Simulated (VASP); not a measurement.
# Sr3CaTi4O12 (P1) in VASP: single point with PBEsol

Aim: the single point of Sr3CaTi4O12 with PBEsol.

Program: VASP 6.6.1. These are calculated values, not measurements. Logs are shortened: lines on timing, memory, paths and dates and some standing lists are left out, and cuts for length are marked.

### 1 The cell of the first run

The typed cell holds 40 atoms: a = 7.748 Å, b = 7.748 Å, c = 7.748 Å, α = 90.00°, β = 90.00°, γ = 90.00°.

### 2 Single point, PBEsol

INCAR

```
ALGO = Normal
EDIFF = 1E-7
ENCUT = 520
GGA = PS
ISIF = 2
ISMEAR = -1
ISYM = 0
LASPH = T
LCHARG = F
LREAL = Auto
LWAVE = F
NBANDS = 186
NELM = 60
PREC = Accurate
SIGMA = 0.05
```

KPOINTS

```
Automatic mesh
0
Gamma
  1 1 1
  0.25 0.25 0.25
```

POSCAR

```
Sr3CaTi4O12
1.0
    7.7484750416      0.0000000000      0.0000000000
    0.0000000000      7.7484750416      0.0000000000
    0.0000000000      0.0000000000      7.7484750416
Sr Ca Ti O
6 2 8 24
Direct
    0.0028330000      0.0021990000      0.9917640000
    0.0014620000      0.0035520000      0.4917310000
    0.0031110000      0.4998910000      0.0042930000
    0.4991470000      0.0038040000      0.5042410000
    0.5034200000      0.5030930000      0.0112850000
    0.5023530000      0.5040220000      0.5113030000
    0.0098280000      0.5096710000      0.5033320000
    0.5089130000      0.0104470000      0.0031500000
    0.2551920000      0.2546100000      0.2544170000
    0.2538820000      0.2559010000      0.7544450000
    0.2550490000      0.7572950000      0.2518590000
    0.2559480000      0.7543930000      0.7557010000
    0.7536690000      0.2566560000      0.2557170000
    0.7566030000      0.2557620000      0.7518630000
    0.7547040000      0.7552010000      0.2538780000
    0.7545280000      0.7553840000      0.7538510000
    0.2357460000      0.2587000000      0.9990900000
    0.2583080000      0.2368180000      0.4990900000
    0.2254550000      0.7363370000      0.9981350000
    0.2662970000      0.7578750000      0.4980020000
    0.7574170000      0.2670200000      0.9980150000
    0.7353730000      0.2262570000      0.4981650000
    0.7670390000      0.7269210000      0.9971610000
    0.7262590000      0.7677750000      0.4971870000
    0.9969350000      0.2829750000      0.2662920000
    0.9975330000      0.2159200000      0.7393600000
    0.9963530000      0.7149320000      0.2729290000
    0.9970360000      0.7788370000      0.7285650000
    0.4968900000      0.2145350000      0.2321390000
    0.4977150000      0.2792410000      0.7588950000
    0.4966210000      0.7828560000      0.2212380000
    0.4972630000      0.7152850000      0.7646450000
    0.2151880000      0.9982470000      0.2396610000
    0.2821880000      0.9976740000      0.7660110000
    0.2785320000      0.4984410000      0.2585210000
    0.2138570000      0.4976370000      0.7323610000
    0.7781840000      0.9977340000      0.2286420000
    0.7143310000      0.9970890000      0.7729620000
    0.7144840000      0.4979850000      0.2646740000
    0.7820450000      0.4973840000      0.7212010000
```

Potentials or basis: VASP PAW PBE potentials, release 64 (Sr_sv, Ca_sv, Ti_sv, O).

Command:

```sh
$ cat potpaw_PBE.64/Sr_sv/POTCAR potpaw_PBE.64/Ca_sv/POTCAR potpaw_PBE.64/Ti_sv/POTCAR potpaw_PBE.64/O/POTCAR > POTCAR
$ mpirun -np 1 vasp_std > vasp.out
```

OUTCAR:

```text
EDIFF = 1E-7
   ENCUT = 520
   GGA = PS
   ISIF = 2
   ISMEAR = -1
   ISYM = 0
   LASPH = T
   LREAL = Auto
   NELM = 60
   PREC = Accurate

 ion  position               nearest neighbor table
   1  0.003  0.002  0.992-  33 2.53  37 2.53  26 2.56  28 2.68  17 2.69  19 2.69  34 2.78  21 2.80
                            38 2.81  23 2.81  25 3.04  27 3.12  16 3.28  12 3.30  14 3.31  10 3.32
   2  0.001  0.004  0.492-  26 2.53  28 2.53  33 2.56  37 2.67  18 2.69  22 2.69  25 2.78  20 2.80
                            27 2.81  24 2.81  34 3.04  38 3.11  15 3.28  13 3.30  11 3.31   9 3.32
   3  0.003  0.500  0.004-  19 2.52  23 2.54  17 2.60  21 2.62  25 2.64  36 2.67  27 2.67  40 2.78
                            35 2.90  26 3.01  39 3.01  28 3.04  14 3.32  13 3.33  10 3.33   9 3.34
   4  0.499  0.004  0.504-  22 2.51  24 2.54  18 2.60  20 2.62  34 2.63  29 2.67  38 2.67  31 2.78
                            30 2.91  33 3.01  32 3.01  37 3.04  11 3.32  12 3.33   9 3.33  10 3.34
   5  0.503  0.503  0.011-  32 2.52  39 2.56  35 2.59  30 2.61  23 2.68  21 2.69  31 2.71  17 2.81
                            19 2.81  29 2.82  36 3.12  40 3.12   9 3.31  13 3.32  11 3.33  15 3.34
   6  0.502  0.504  0.511-  39 2.52  32 2.56  30 2.59  35 2.62  24 2.68  20 2.69  40 2.71  18 2.81
                            22 2.81  36 2.82  29 3.12  31 3.12  10 3.31  12 3.32  14 3.33  16 3.34
   7  0.010  0.510  0.503-  36 2.38  27 2.39  40 2.44  25 2.54   6 3.82   2 3.83   3 3.87   3 3.88
                             2 3.92   6 3.93
   8  0.509  0.010  0.003-  29 2.38  38 2.39  31 2.44  34 2.54   5 3.82   1 3.83   4 3.87   4 3.88
                             1 3.92   5 3.93
   9  0.255  0.255  0.254-  35 1.90  18 1.90  29 1.91  17 1.98  33 2.01  25 2.02   5 3.31   2 3.32
[... 25 lines left out ...]
  27  0.996  0.715  0.273-  15 1.90  11 2.04   7 2.39   3 2.67   2 2.81   1 3.12
  28  0.997  0.779  0.729-  16 1.90  12 2.03   2 2.53   1 2.68   3 3.04
  29  0.497  0.215  0.232-   9 1.91  13 2.02   8 2.38   4 2.67   5 2.82   6 3.12
  30  0.498  0.279  0.759-  10 1.90  14 2.01   6 2.59   5 2.61   4 2.91
  31  0.497  0.783  0.221-  11 1.90  15 2.03   8 2.44   5 2.71   4 2.78   6 3.12
  32  0.497  0.715  0.765-  12 1.90  16 2.02   5 2.52   6 2.56   4 3.01
  33  0.215  0.998  0.240-  11 1.89   9 2.01   1 2.53   2 2.56   4 3.01
  34  0.282  0.998  0.766-  12 1.90  10 2.01   8 2.54   4 2.63   1 2.78   2 3.04
  35  0.279  0.498  0.259-   9 1.90  11 2.01   5 2.59   6 2.62   3 2.90
  36  0.214  0.498  0.732-  10 1.91  12 2.02   7 2.38   3 2.67   6 2.82   5 3.12
  37  0.778  0.998  0.229-  15 1.90  13 2.03   1 2.53   2 2.67   4 3.04
  38  0.714  0.997  0.773-  16 1.90  14 2.04   8 2.39   4 2.67   1 2.81   2 3.11
  39  0.714  0.498  0.265-  13 1.90  15 2.02   6 2.52   5 2.56   3 3.01
  40  0.782  0.497  0.721-  14 1.90  16 2.03   7 2.44   6 2.71   3 2.78   5 3.12

IMPORTANT INFORMATION: All symmetrisations will be switched off!
NOSYMM: (Re-)initialisation of all symmetry stuff for point group C_1.

----------------------------------------------------------------------------------------

                                     Primitive cell

  volume of cell :     465.2097

  direct lattice vectors                    reciprocal lattice vectors
     7.748475042  0.000000000  0.000000000     0.129057653  0.000000000  0.000000000
     0.000000000  7.748475042  0.000000000     0.000000000  0.129057653  0.000000000
     0.000000000  0.000000000  7.748475042     0.000000000  0.000000000  0.129057653

  length of vectors
     7.748475042  7.748475042  7.748475042     0.129057653  0.129057653  0.129057653

  position of ions in fractional coordinates (direct lattice)
     0.002833000  0.002199000  0.991764000
     0.001462000  0.003552000  0.491731000
     0.003111000  0.499891000  0.004293000
     0.499147000  0.003804000  0.504241000
     0.503420000  0.503093000  0.011285000
     0.502353000  0.504022000  0.511303000
[... 32 lines left out ...]
     0.714484000  0.497985000  0.264674000
     0.782045000  0.497384000  0.721201000

  ion indices of the primitive-cell ions
   primitive index   ion index
                 1           1
                 2           2
                 3           3
                 4           4
                 5           5
                 6           6
[... 32 lines left out ...]
                39          39
                40          40

----------------------------------------------------------------------------------------

 KPOINTS: Automatic mesh

Automatic generation of k-mesh.
 Grid dimensions read from file:
 generate k-points for:    1    1    1

 Generating k-lattice:

  Cartesian coordinates                     Fractional coordinates (reciprocal lattice)
     0.129057653  0.000000000  0.000000000     1.000000000  0.000000000  0.000000000
     0.000000000  0.129057653  0.000000000     0.000000000  1.000000000  0.000000000
     0.000000000  0.000000000  0.129057653     0.000000000  0.000000000  1.000000000

  Length of vectors
     0.129057653  0.129057653  0.129057653

  Shift w.r.t. Gamma in fractional coordinates (k-lattice)
     0.250000000  0.250000000  0.250000000

 Subroutine IBZKPT returns following result:
 ===========================================

 Found      4 irreducible k-points:

 Following reciprocal coordinates:
            Coordinates               Weight
  0.250000  0.250000  0.250000      2.000000
 -0.250000  0.250000  0.250000      2.000000
 -0.250000 -0.250000  0.250000      2.000000
  0.250000 -0.250000  0.250000      2.000000
   k-points           NKPTS =      4   k-points in BZ     NKDIM =      4   number of bands    NBANDS=    186
   number of dos      NEDOS =    301   number of ions     NIONS =     40
   total plane-waves  NPLWV = 216000
   dimension x,y,z NGX =    60 NGY =   60 NGZ =   60
   dimension x,y,z NGXF=   120 NGYF=  120 NGZF=  120
   ions per type =               6   2   8  24
   NGX,Y,Z   is equivalent  to a cutoff of  12.87, 12.87, 12.87 a.u.
   NGXF,Y,Z  is equivalent  to a cutoff of  25.75, 25.75, 25.75 a.u.
 SYSTEM =  unknown system
   PREC   = accura    normal or accurate (medium, high low for compatibility)
   ISTART =      0    job   : 0-new  1-cont  2-samecut
   ICHARG =      2    charge: 1-file 2-atom 10-const
   ISPIN  =      1    spin polarized calculation?
   LNONCOLLINEAR =      F non collinear calculations
   LSORBIT =      F    spin-orbit coupling
   LASPH  =      T    aspherical Exc in radial PAW
   ENCUT  =  520.0 eV  38.22 Ry    6.18 a.u.  14.41 14.41 14.41*2*pi/ulx,y,z
   NELM   =     60;   NELMIN=  2; NELMDL= -5     # of ELM steps
   EDIFF  = 0.1E-06   stopping-criterion for ELM
   LREAL  =      T    real-space projection
   EDIFFG = 0.1E-05   stopping-criterion for IOM
   NSW    =      0    number of steps for IOM
   IBRION =     -1    ionic relax: 0-MD 1-quasi-New 2-CG
   NFREE  =      0    steps in history (QN), initial steepest desc. (CG)
   ISIF   =      2    stress and relaxation
   ISYM   =      0    0-nonsym 1-usesym 2-fastsym
   POTIM  = 0.5000    time-step for ionic-motion
   TEBEG  =    0.0;   TEEND  =   0.0 temperature during run
   PSTRESS=    0.0 pullay stress
   NELECT =     320.0000    total number of electrons
   NUPDOWN=      -1.0000    fix difference up-down
   EMIN   =  10.00;   EMAX   =-10.00  energy-range for DOS
   EFERMI =   0.00;   METHOD = LEGACY
   ISMEAR =    -1;   SIGMA  =   0.05  broadening in eV -4-tet -1-fermi 0-gaus
   EFERMI_NEDOS =   21; number of points for ismear=-14 and -15
   IALGO  =     38    algorithm
   IMIX   =      4    mixing-type and parameters
     AMIX     =   0.40;   BMIX     =  1.00
     AMIX_MAG =   1.60;   BMIX_MAG =  1.00
  volume/ion in A,a.u.               =      11.63        78.48
  Fermi-wavevector in a.u.,A,eV,Ry     =   1.445136  2.730910 28.414635  2.088417
  Thomas-Fermi vector in A             =   2.563352
   LORBIT       =      0    0 simple, 1 ext, 2 COOP (PROOUT), +10 PAW based schemes
   GGA     = PS    functional components
   LHFCALC =     F    Hartree Fock is set to
   AEXX    =    0.0000 exact exchange contribution
   IVDW    =     0    specifies the selected vdW correction
   LEPSILON=     F    determine dielectric tensor
   LRPA    =     F    only Hartree local field effects (RPA)
 non-spin polarized calculation
  energy-cutoff  :      520.00
  volume of cell :      465.21
 maximum number of plane-waves:     12503
 NGX is ok and might be reduce to    60
   NGX = 29   NGY = 29   NGZ = 29

 number of electron     319.9999989 magnetization

 Free energy of the ion-electron system (eV)
  ---------------------------------------------------
  ext. energy  EPLUGINS =         0.00000000
  ---------------------------------------------------
  free energy    TOTEN  =      -336.42726541 eV

  energy without entropy =     -336.42726541  energy(sigma->0) =     -336.42726541

 E-fermi :   4.9889     XC(G=0): -11.5913

 val. band max:        3.7614870609   @ k =  -0.2500  -0.2500   0.2500
 cond. band min:       6.5790786201   @ k =  -0.2500   0.2500   0.2500
 fundamental gap:      2.8175915592
 Fermi energy:         4.9888812642

 k-point     1 :       0.2500    0.2500    0.2500
  band No.  band energies     occupation
      1     -52.0293      2.00000
      2     -52.0280      2.00000
      3     -52.0261      2.00000
      4     -52.0254      2.00000
      5     -52.0245      2.00000
      6     -52.0239      2.00000
[... 164 lines left out ...]
    171       7.6435      0.00000
    172       7.6798      0.00000

 k-point     2 :      -0.2500    0.2500    0.2500
  band No.  band energies     occupation
      1     -52.0293      2.00000
      2     -52.0280      2.00000
      3     -52.0261      2.00000
      4     -52.0254      2.00000
      5     -52.0245      2.00000
      6     -52.0239      2.00000
[... 164 lines left out ...]
    171       7.6620      0.00000
    172       7.6900      0.00000

 k-point     3 :      -0.2500   -0.2500    0.2500
  band No.  band energies     occupation
      1     -52.0293      2.00000
      2     -52.0280      2.00000
      3     -52.0261      2.00000
      4     -52.0254      2.00000
      5     -52.0245      2.00000
      6     -52.0239      2.00000
[... 164 lines left out ...]
    171       7.6474      0.00000
    172       7.6751      0.00000

 k-point     4 :       0.2500   -0.2500    0.2500
  band No.  band energies     occupation
      1     -52.0293      2.00000
      2     -52.0280      2.00000
      3     -52.0261      2.00000
      4     -52.0254      2.00000
      5     -52.0245      2.00000
      6     -52.0239      2.00000
[... 164 lines left out ...]
    171       7.6621      0.00000
    172       7.6899      0.00000
 [bands above 172 left out]

------------------------ aborting loop because EDIFF is reached ----------------------------------------

  FORCE on cell =-STRESS in cart. coord.  units (eV):
  Direction    XX          YY          ZZ          XY          YZ          ZX
  --------------------------------------------------------------------------------------
  -------------------------------------------------------------------------------------
  Total        1.6875574      1.6838059      2.8179237      0.2835583     -0.0774944     -0.0791681
  in kB        5.8119306      5.7990106      9.7049009      0.9765720     -0.2668898     -0.2726542
  external PRESSURE =       7.1052807 kB  Pullay stress =       0.0000000 kB

 VOLUME and BASIS-vectors are now :
 -----------------------------------------------------------------------------
  energy-cutoff  :      520.00
  volume of cell :      465.21
      direct lattice vectors                 reciprocal lattice vectors
     7.748475042  0.000000000  0.000000000     0.129057653  0.000000000  0.000000000
     0.000000000  7.748475042  0.000000000     0.000000000  0.129057653  0.000000000
     0.000000000  0.000000000  7.748475042     0.000000000  0.000000000  0.129057653

 POSITION                                       TOTAL-FORCE (eV/Angst)
 -----------------------------------------------------------------------------------
      0.02195      0.01704      7.68466         0.001886     -0.016081     -0.013521
      0.01133      0.02752      3.81017        -0.016672      0.002881     -0.011078
      0.02411      3.87339      0.03326        -0.030258      0.001529     -0.012728
      3.86763      0.02948      3.90710         0.000966     -0.033595     -0.015748
      3.90074      3.89820      0.08744        -0.011585     -0.032464     -0.015975
      3.89247      3.90540      3.96182        -0.032375     -0.008915     -0.015150
[... 32 lines left out ...]
      5.53616      3.85862      2.05082         0.042033      0.048123      0.029755
      6.05966      3.85397      5.58821         0.037986      0.043757      0.019654
 -----------------------------------------------------------------------------------
    total drift:                                0.033314      0.031592      0.052958

  FREE ENERGIE OF THE ION-ELECTRON SYSTEM (eV)
  ---------------------------------------------------
  free  energy   TOTEN  =      -336.4272654075 eV

  energy  without entropy=     -336.4272654074  energy(sigma->0) =     -336.42726541
```

It took 23 min on 1 thread of Intel Xeon Platinum 8259CL at 2.50GHz (Skylake/Cascade Lake), shared host; peak memory 0.64 GiB.

Results:

| Quantity | Value |
| --- | --- |
| Free energy | -336.4273 eV |
| Pressure | 0.7 GPa |
| Largest force | 0.145 eV/Å |
| Band gap on the k mesh | 2.82 eV |

Forces in eV/Å, atoms in the order of the input:
```
Sr   0.002 -0.016 -0.014
Sr  -0.017  0.003 -0.011
Sr  -0.030  0.002 -0.013
Sr   0.001 -0.034 -0.016
Sr  -0.012 -0.032 -0.016
Sr  -0.032 -0.009 -0.015
Ca  -0.010 -0.025 -0.014
Ca  -0.024 -0.008 -0.011
Ti  -0.085 -0.068 -0.087
Ti  -0.063 -0.087 -0.083
Ti  -0.074 -0.091 -0.082
Ti  -0.078 -0.060 -0.095
Ti  -0.060 -0.083 -0.094
Ti  -0.095 -0.068 -0.081
Ti  -0.080 -0.083 -0.088
Ti  -0.081 -0.074 -0.088
O    0.000  0.034  0.049
O    0.030 -0.003  0.051
O    0.054  0.005  0.067
O   -0.014  0.028  0.051
O    0.031 -0.015  0.053
O    0.002  0.051  0.065
O   -0.015  0.047  0.060
O    0.044 -0.015  0.055
O    0.030  0.020  0.026
O    0.055  0.038  0.016
O    0.051  0.031  0.013
O    0.055  0.009  0.028
O    0.056  0.025  0.029
O    0.039  0.024  0.016
O    0.050  0.036  0.016
O    0.050  0.042  0.031
O    0.034  0.055  0.013
O    0.022  0.034  0.025
O    0.024  0.036  0.020
O    0.025  0.051  0.032
O    0.007  0.057  0.028
O    0.027  0.050  0.013
O    0.042  0.048  0.030
O    0.038  0.044  0.020
```

Stress tensor (GPa, compression positive):
```
 0.58  0.10 -0.03
 0.10  0.58 -0.03
-0.03 -0.03  0.97
```

Caveat: the PAW data sets were made with another functional, which shifts forces and pressure a little; a shifted mesh leaves out Γ, where band edges can lie.
